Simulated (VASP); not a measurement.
# LaBi2BrO4 (P1) in VASP: single point with r2SCAN

Aim: the single point of LaBi2BrO4 with r2SCAN.

All numbers are computed with VASP 6.6.1; they aren't measurements. Logs are shortened: lines on timing, memory, paths and dates and some standing lists are left out, and cuts for length are marked.

## 1. The structure

The typed cell holds 8 atoms: a = 3.735 Å, b = 3.788 Å, c = 9.285 Å, α = 91.07°, β = 86.01°, γ = 90.61°.

The cell was built by a generator and needn't be a form met in nature.

## 2. Single point, r2SCAN

Input file POSCAR:

```
LaBi2BrO4
1.0
    3.7330257800     -0.0194987900      0.1331061500
   -0.0194987900      3.7878254800     -0.0355604800
    0.3146658800     -0.0840657800      9.2797036000
Br La O Bi
1 1 4 2
Direct
    0.9816530000      0.0112410000      0.4925280000
    0.0162910000      0.9844120000      0.9986410000
    0.5029420000      0.9786580000      0.8578190000
    0.0279150000      0.4999360000      0.8498220000
    0.4796400000      0.9908590000      0.1445290000
    0.0249750000      0.5249040000      0.1401160000
    0.5273640000      0.5048920000      0.7297470000
    0.4759020000      0.5023480000      0.2643320000
```

Input file INCAR.step1:

```
ALGO = Normal ; EDIFF = 1E-4
ENCUT = 520 ; GGA = PE
ISMEAR = -1 ; LASPH = True
LCHARG = False ; LREAL = False
LWAVE = True ; NBANDS = 46
NELM = 100 ; PREC = Accurate
SIGMA = 0.1
```

Input file INCAR.step2:

```
ALGO = Normal ; EDIFF = 1E-7
ENCUT = 520 ; ISIF = 2
ISMEAR = -1 ; ISTART = 1
LASPH = True ; LCHARG = False
LMIXTAU = True ; LREAL = False
LWAVE = False ; METAGGA = R2SCAN
NBANDS = 46 ; NELM = 100
PREC = Accurate ; SIGMA = 0.1
```

Input file KPOINTS:

```
Automatic mesh
0
Gamma
  5 5 2
  0.5 0.5 0.5
```

Potentials or basis: VASP PAW PBE potentials, release 64 (Br, La, O, Bi_d).

On the command line:

```console
$ cat potpaw_PBE.64/Br/POTCAR potpaw_PBE.64/La/POTCAR potpaw_PBE.64/O/POTCAR potpaw_PBE.64/Bi_d/POTCAR > POTCAR
$ cp INCAR.step1 INCAR
$ mpirun -np 1 vasp_std > vasp.out
$ cp INCAR.step2 INCAR
$ mpirun -np 1 vasp_std > vasp.out
```

OUTCAR:

```text
EDIFF = 1E-7
   ENCUT = 520
   ISIF = 2
   ISMEAR = -1
   ISTART = 1
   LASPH = True
   LREAL = False
   METAGGA = R2SCAN
   NELM = 100
   PREC = Accurate

 ion  position               nearest neighbor table
   1  0.982  0.011  0.493-   7 3.26   8 3.30   7 3.31   8 3.32
   2  0.016  0.984  0.999-   3 2.16   6 2.20   5 2.27   4 2.28   5 2.34   3 2.39   4 2.41   6 2.41
                             7 3.52   8 3.59   8 3.63   7 3.63   8 3.64   8 3.64   7 3.64   7 3.79
   3  0.503  0.979  0.858-   7 2.13   2 2.16   7 2.34   2 2.39
   4  0.028  0.500  0.850-   7 2.11   7 2.24   2 2.28   2 2.41
   5  0.480  0.991  0.145-   8 2.18   8 2.22   2 2.27   2 2.34
   6  0.025  0.525  0.140-   8 2.11   2 2.20   8 2.28   2 2.41
   7  0.527  0.505  0.730-   4 2.11   3 2.13   4 2.24   3 2.34   1 3.26   1 3.31   2 3.52   2 3.63
                             2 3.64   2 3.79
   8  0.476  0.502  0.264-   6 2.11   5 2.18   5 2.22   6 2.28   1 3.30   1 3.32   2 3.59   2 3.63
                             2 3.64   2 3.64

  LATTYP: Found a triclinic cell.
 ALAT       =     9.2854176306
 B/A-ratio  =     0.4022919709
 C/A-ratio  =     0.4079560807
 COS(alpha) =     0.0106982610
 COS(beta)  =     0.0186092301
 COS(gamma) =     0.0695247653

  Lattice vectors:

 A1 = (  -0.3146658800,   0.0840657800,  -9.2797036000)
 A2 = (  -3.7330257800,   0.0194987900,  -0.1331061500)
 A3 = (  -0.0194987900,   3.7878254800,  -0.0355604800)

Analysis of symmetry for initial positions (statically):
=====================================================================
 Subroutine PRICEL returns:
 Original cell was already a primitive cell.

 Routine SETGRP: Setting up the symmetry group for a
 triclinic supercell.

 Subroutine GETGRP returns: Found  1 space group operations
 (whereof  1 operations were pure point group operations)
 out of a pool of  2 trial point group operations.

The static configuration has the point symmetry C_1 .

Analysis of symmetry for dynamics (positions and initial velocities):
=====================================================================
 Subroutine PRICEL returns:
 Original cell was already a primitive cell.

 Routine SETGRP: Setting up the symmetry group for a
 triclinic supercell.

 Subroutine GETGRP returns: Found  1 space group operations
 (whereof  1 operations were pure point group operations)
 out of a pool of  2 trial point group operations.

The dynamic configuration has the point symmetry C_1 .

 Subroutine INISYM returns: Found  1 space group operations
 (whereof  1 operations are pure point group operations),
 and found     1 'primitive' translations

----------------------------------------------------------------------------------------

                                     Primitive cell

  volume of cell :     131.0426

  direct lattice vectors                    reciprocal lattice vectors
     3.733025780 -0.019498790  0.133106150     0.268209844  0.001295406 -0.009083004
    -0.019498790  3.787825480 -0.035560480     0.001295406  0.264032427  0.002347971
     0.314665880 -0.084065780  9.279703600    -0.003842182  0.000993210  0.107901345

  length of vectors
     3.735448959  3.788042584  9.285417631     0.268366726  0.264046044  0.107974298

  position of ions in fractional coordinates (direct lattice)
     0.981653000  0.011241000  0.492528000
     0.016291000  0.984412000  0.998641000
     0.502942000  0.978658000  0.857819000
     0.027915000  0.499936000  0.849822000
     0.479640000  0.990859000  0.144529000
     0.024975000  0.524904000  0.140116000
     0.527364000  0.504892000  0.729747000
     0.475902000  0.502348000  0.264332000

  ion indices of the primitive-cell ions
   primitive index   ion index
                 1           1
                 2           2
                 3           3
                 4           4
                 5           5
                 6           6
                 7           7
                 8           8

----------------------------------------------------------------------------------------

 KPOINTS: Automatic mesh

Automatic generation of k-mesh.
 Grid dimensions read from file:
 generate k-points for:    5    5    2

 Generating k-lattice:

  Cartesian coordinates                     Fractional coordinates (reciprocal lattice)
     0.053641969  0.000259081 -0.001816601     0.200000000 -0.000000000  0.000000000
     0.000259081  0.052806485  0.000469594    -0.000000000  0.200000000  0.000000000
    -0.001921091  0.000496605  0.053950672    -0.000000000 -0.000000000  0.500000000

  Length of vectors
     0.053673345  0.052809209  0.053987149

  Shift w.r.t. Gamma in fractional coordinates (k-lattice)
     0.500000000  0.500000000  0.500000000

 Subroutine IBZKPT returns following result:
 ===========================================

 Found     25 irreducible k-points:

 Following reciprocal coordinates:
            Coordinates               Weight
  0.100000  0.100000  0.250000      2.000000
  0.300000  0.100000  0.250000      2.000000
  0.500000  0.100000  0.250000      2.000000
 -0.300000  0.100000  0.250000      2.000000
 -0.100000  0.100000  0.250000      2.000000
  0.100000  0.300000  0.250000      2.000000
[... 16 lines left out ...]
  0.500000 -0.100000  0.250000      2.000000
 -0.300000 -0.100000  0.250000      2.000000
   k-points           NKPTS =     25   k-points in BZ     NKDIM =     25   number of bands    NBANDS=     46
   number of dos      NEDOS =    301   number of ions     NIONS =      8
   total plane-waves  NPLWV =  54880
   dimension x,y,z NGX =    28 NGY =   28 NGZ =   70
   dimension x,y,z NGXF=    56 NGYF=   56 NGZF=  140
   ions per type =               1   1   4   2
   NGX,Y,Z   is equivalent  to a cutoff of  12.46, 12.29, 12.53 a.u.
   NGXF,Y,Z  is equivalent  to a cutoff of  24.92, 24.58, 25.07 a.u.
 SYSTEM =  unknown system
   PREC   = accura    normal or accurate (medium, high low for compatibility)
   ISTART =      1    job   : 0-new  1-cont  2-samecut
   ICHARG =      0    charge: 1-file 2-atom 10-const
   ISPIN  =      1    spin polarized calculation?
   LNONCOLLINEAR =      F non collinear calculations
   LSORBIT =      F    spin-orbit coupling
   LASPH  =      T    aspherical Exc in radial PAW
   ENCUT  =  520.0 eV  38.22 Ry    6.18 a.u.   6.95  7.04 17.26*2*pi/ulx,y,z
   NELM   =    100;   NELMIN=  2; NELMDL=  0     # of ELM steps
   EDIFF  = 0.1E-06   stopping-criterion for ELM
   LREAL  =      F    real-space projection
   EDIFFG = 0.1E-05   stopping-criterion for IOM
   NSW    =      0    number of steps for IOM
   IBRION =     -1    ionic relax: 0-MD 1-quasi-New 2-CG
   NFREE  =      0    steps in history (QN), initial steepest desc. (CG)
   ISIF   =      2    stress and relaxation
   ISYM   =      2    0-nonsym 1-usesym 2-fastsym
   POTIM  = 0.5000    time-step for ionic-motion
   TEBEG  =    0.0;   TEEND  =   0.0 temperature during run
   PSTRESS=    0.0 pullay stress
   NELECT =      72.0000    total number of electrons
   NUPDOWN=      -1.0000    fix difference up-down
   EMIN   =  10.00;   EMAX   =-10.00  energy-range for DOS
   EFERMI =   0.00;   METHOD = LEGACY
   ISMEAR =    -1;   SIGMA  =   0.10  broadening in eV -4-tet -1-fermi 0-gaus
   EFERMI_NEDOS =   21; number of points for ismear=-14 and -15
   IALGO  =     38    algorithm
   IMIX   =      4    mixing-type and parameters
     AMIX     =   0.40;   BMIX     =  1.00
     AMIX_MAG =   1.60;   BMIX_MAG =  1.00
  volume/ion in A,a.u.               =      16.38       110.54
  Fermi-wavevector in a.u.,A,eV,Ry     =   1.340854  2.533847 24.461775  1.797890
  Thomas-Fermi vector in A             =   2.469134
   LORBIT       =      0    0 simple, 1 ext, 2 COOP (PROOUT), +10 PAW based schemes
   METAGGA = R2SCAN    functional components
   LHFCALC =     F    Hartree Fock is set to
   AEXX    =    0.0000 exact exchange contribution
   IVDW    =     0    specifies the selected vdW correction
   LEPSILON=     F    determine dielectric tensor
   LRPA    =     F    only Hartree local field effects (RPA)
 non-spin polarized calculation
  energy-cutoff  :      520.00
  volume of cell :      131.04
 maximum number of plane-waves:      3546
   NGX = 13   NGY = 15   NGZ = 35

 number of electron      71.9999993 magnetization

 Free energy of the ion-electron system (eV)
  ---------------------------------------------------
  ext. energy  EPLUGINS =         0.00000000
  ---------------------------------------------------
  free energy    TOTEN  =      -198.68376349 eV

  energy without entropy =     -198.68376330  energy(sigma->0) =     -198.68376340

 E-fermi :   7.5480     XC(G=0): -11.3464

 val. band max:        5.9115428599   @ k =   0.3000   0.1000   0.2500
 cond. band min:       9.0827736080   @ k =   0.1000  -0.1000   0.2500
 fundamental gap:      3.1712307480
 Fermi energy:         7.5480308949

 k-point     1 :       0.1000    0.1000    0.2500
  band No.  band energies     occupation
      1     -23.4199      2.00000
      2     -16.8910      2.00000
      3     -16.7866      2.00000
      4     -16.6473      2.00000
      5     -16.5953      2.00000
      6     -16.5491      2.00000
[... 38 lines left out ...]
     45      13.8963      0.00000
     46      13.9970      0.00000

 k-point     2 :       0.3000    0.1000    0.2500
  band No.  band energies     occupation
      1     -23.3036      2.00000
      2     -16.8524      2.00000
      3     -16.7563      2.00000
      4     -16.7043      2.00000
      5     -16.6135      2.00000
      6     -16.5935      2.00000
[... 38 lines left out ...]
     45      13.9036      0.00000
     46      13.9794      0.00000

 k-point     3 :       0.5000    0.1000    0.2500
  band No.  band energies     occupation
      1     -23.2284      2.00000
      2     -16.8356      2.00000
      3     -16.7525      2.00000
      4     -16.7304      2.00000
      5     -16.6545      2.00000
      6     -16.5869      2.00000
[... 38 lines left out ...]
     45      13.7716      0.00000
     46      13.9119      0.00000

 k-point     4 :      -0.3000    0.1000    0.2500
  band No.  band energies     occupation
      1     -23.3038      2.00000
      2     -16.8501      2.00000
      3     -16.7529      2.00000
      4     -16.7083      2.00000
      5     -16.6172      2.00000
      6     -16.5895      2.00000
[... 920 lines left out ...]
     45      13.9169      0.00000
     46      13.9476      0.00000

 k-point    23 :       0.5000   -0.1000    0.2500
  band No.  band energies     occupation
      1     -23.2284      2.00000
      2     -16.8356      2.00000
      3     -16.7524      2.00000
      4     -16.7304      2.00000
      5     -16.6545      2.00000
      6     -16.5869      2.00000
[... 38 lines left out ...]
     45      13.7571      0.00000
     46      13.9147      0.00000

 k-point    24 :      -0.3000   -0.1000    0.2500
  band No.  band energies     occupation
      1     -23.3036      2.00000
      2     -16.8524      2.00000
      3     -16.7562      2.00000
      4     -16.7045      2.00000
      5     -16.6134      2.00000
      6     -16.5934      2.00000
[... 38 lines left out ...]
     45      13.9174      0.00000
     46      13.9573      0.00000

 [... further k-points ...]

------------------------ aborting loop because EDIFF is reached ----------------------------------------

  FORCE on cell =-STRESS in cart. coord.  units (eV):
  Direction    XX          YY          ZZ          XY          YZ          ZX
  --------------------------------------------------------------------------------------
  -------------------------------------------------------------------------------------
  Total       22.9797644     19.6468292     17.1228228      0.8186089      0.4088695     -2.7468835
  in kB      280.9595115    240.2097529    209.3502717     10.0086303      4.9989968    -33.5844633
  external PRESSURE =     243.5065120 kB  Pullay stress =       0.0000000 kB

 VOLUME and BASIS-vectors are now :
 -----------------------------------------------------------------------------
  energy-cutoff  :      520.00
  volume of cell :      131.04
      direct lattice vectors                 reciprocal lattice vectors
     3.733025780 -0.019498790  0.133106150     0.268209844  0.001295406 -0.009083004
    -0.019498790  3.787825480 -0.035560480     0.001295406  0.264032427  0.002347971
     0.314665880 -0.084065780  9.279703600    -0.003842182  0.000993210  0.107901345

 POSITION                                       TOTAL-FORCE (eV/Angst)
 -----------------------------------------------------------------------------------
      3.81930     -0.01797      4.70078         0.196560     -0.147907      0.041439
      0.35586      3.64451      9.23425        -1.996040      2.009042      0.022430
      2.12834      3.62507      7.99245         2.048812      0.926875     -2.903707
      0.36187      1.82169      7.87203        -1.247706     -0.994371     -1.765083
      1.81667      3.73170      1.36979         0.972608      0.832145      2.249016
      0.12709      1.97598      1.28489        -1.218122     -1.885817      2.076839
      2.18845      1.84081      6.82408         0.692385     -0.597781     -0.579854
      1.84994      1.87131      2.49840         0.551502     -0.142186      0.858919
 -----------------------------------------------------------------------------------
    total drift:                               -0.000721      0.002580     -0.000396

  FREE ENERGIE OF THE ION-ELECTRON SYSTEM (eV)
  ---------------------------------------------------
  free  energy   TOTEN  =      -198.6837634922 eV

  energy  without entropy=     -198.6837633020  energy(sigma->0) =     -198.68376340
```

It took 7.2 min on 1 thread of AMD EPYC 9R45 (Zen 5), shared host; peak memory 0.33 GiB.

Results:

```
Free energy            : -198.6838 eV
Pressure               : 24.4 GPa
Largest force          : 3.673 eV/Å
Band gap on the k mesh : 3.17 eV, indirect (least direct gap 3.33 eV)
```

Forces on the atoms (eV/Å):
```
Br   0.197 -0.148  0.041
La  -1.996  2.009  0.022
O    2.049  0.927 -2.904
O   -1.248 -0.994 -1.765
O    0.973  0.832  2.249
O   -1.218 -1.886  2.077
Bi   0.692 -0.598 -0.580
Bi   0.552 -0.142  0.859
```

Stress tensor (GPa, compression positive):
```
28.10  1.00 -3.36
 1.00 24.02  0.50
-3.36  0.50 20.94
```

Levels at points of the mesh, in eV from the valence-band top:
```tsv
k point	band 34	band 35	band 36	band 37	band 38	band 39
(0.10, 0.10, 0.25)	-0.69	-0.27	-0.14	3.19	4.26	5.69
```

Caveat: so large a pressure means that the cell lies far from this level's equilibrium, or that cutoff or potentials fall short; the potentials were made for another functional, which shifts forces and pressure; spin-orbit coupling is left out, which as a rule narrows the gap of such compounds by several tenths of an eV. r2SCAN opens gaps a little over a GGA but as a rule still falls short of measured ones.
